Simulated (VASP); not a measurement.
OSZICAR of a VASP run on Pd:

### OSZICAR
```
       N       E                     dE             d eps       ncg     rms          rms(c)
DAV:   1    -0.469512065250E+02   -0.46951E+02   -0.15702E+00 17810   0.586E+00    0.667E+00
DAV:   2    -0.104797175177E+03   -0.57846E+02   -0.14263E+02 20046   0.128E+02    0.550E+01
DAV:   3    -0.504789190040E+02    0.54318E+02   -0.89871E+01 16756   0.411E+01    0.159E+01
DAV:   4    -0.479295200550E+02    0.25494E+01   -0.11389E+01 12870   0.187E+01    0.114E+01
DAV:   5    -0.466852018182E+02    0.12443E+01   -0.29703E+00 13256   0.101E+01    0.357E+00
DAV:   6    -0.466265943242E+02    0.58607E-01   -0.27503E-01 12870   0.336E+00    0.258E+00
DAV:   7    -0.465884856155E+02    0.38109E-01   -0.21208E-01 13366   0.244E+00    0.981E-01
DAV:   8    -0.465863211732E+02    0.21644E-02   -0.51208E-02 13242   0.149E+00    0.721E-01
DAV:   9    -0.465942423209E+02   -0.79211E-02   -0.34496E-02 13790   0.102E+00    0.145E+00
DAV:  10    -0.465959694839E+02   -0.17272E-02   -0.90946E-04 12824   0.149E-01    0.154E+00
DAV:  11    -0.465924123615E+02    0.35571E-02   -0.10194E-03 14196   0.169E-01    0.132E+00
DAV:  12    -0.465836592504E+02    0.87531E-02   -0.44328E-02 14938   0.998E-01    0.323E-01
DAV:  13    -0.465832556690E+02    0.40358E-03   -0.17110E-03 12710   0.198E-01    0.165E-01
DAV:  14    -0.465831851180E+02    0.70551E-04   -0.97562E-05 13140   0.596E-02    0.138E-01
DAV:  15    -0.465831671989E+02    0.17919E-04   -0.13432E-04 13324   0.551E-02    0.123E-01
DAV:  16    -0.465831097915E+02    0.57407E-04   -0.56023E-04 12848   0.103E-01    0.937E-02
DAV:  17    -0.465830902681E+02    0.19523E-04   -0.49483E-05 12718   0.434E-02    0.582E-02
DAV:  18    -0.465830852691E+02    0.49991E-05   -0.27215E-06  7138   0.857E-03    0.495E-02
DAV:  19    -0.465830752731E+02    0.99960E-05   -0.18358E-05  8044   0.207E-02    0.192E-02
DAV:  20    -0.465830745387E+02    0.73439E-06   -0.86565E-06  7168   0.131E-02
   1 F= -.46583075E+02 E0= -.46580222E+02  d E =-.855642E-02
```

### Question
Which electronic solver shows in the log?

### Answer
It is blocked Davidson (ALGO = Normal, or the opening steps of other solvers). The INCAR had ALGO = Normal.

### Question
Can the final energy be trusted as converged?

### Answer
Self-consistency was reached. It stopped with EDIFF = 1E-6, NELM = 100 (PBE GGA, plane waves, VASP's PBE PAW potentials (set 64)).

The cell holds nine (111) layers of fcc Pd, slid along <112> at one fault plane and not relaxed, so the energy is not that of perfect fcc Pd.
